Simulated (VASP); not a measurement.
Nb (bcc) relaxed at rising pressure, in one space group throughout; other phases were not tried. The pressures are those reached. Computed with PBE GGA, VASP's PBE PAW potentials (set 64) (plane waves; VASP).

```json
[
 {"P (GPa)": "0.00", "V (Å³/atom)": "18.115", "k-mesh": "15×15×15"},
 {"P (GPa)": "4.99", "V (Å³/atom)": "17.569", "k-mesh": "16×16×16"},
 {"P (GPa)": "9.85", "V (Å³/atom)": "17.150", "k-mesh": "16×16×16"},
 {"P (GPa)": "19.93", "V (Å³/atom)": "16.423", "k-mesh": "16×16×16"},
 {"P (GPa)": "29.93", "V (Å³/atom)": "15.813", "k-mesh": "16×16×16"}
]
```

A change of mesh leaves a small step in the series.

Q: Fit an equation of state and predict the volume at 44.90 GPa.

A: Least squares on the third-order Birch-Murnaghan form, P = (3B0/2)(y⁷ − y⁵)[1 + (3/4)(B′ − 4)(y² − 1)] with y = (V0/V)^(1/3), gives V0 = 18.102 Å³/atom, B0 = 161 GPa and B′ = 4.7, and so 15.100 Å³/atom. The run gave 15.038 Å³/atom, -0.4 % from the fit.

Pressures at which the relaxation failed are left out.

The compound is Nb in the bcc structure.
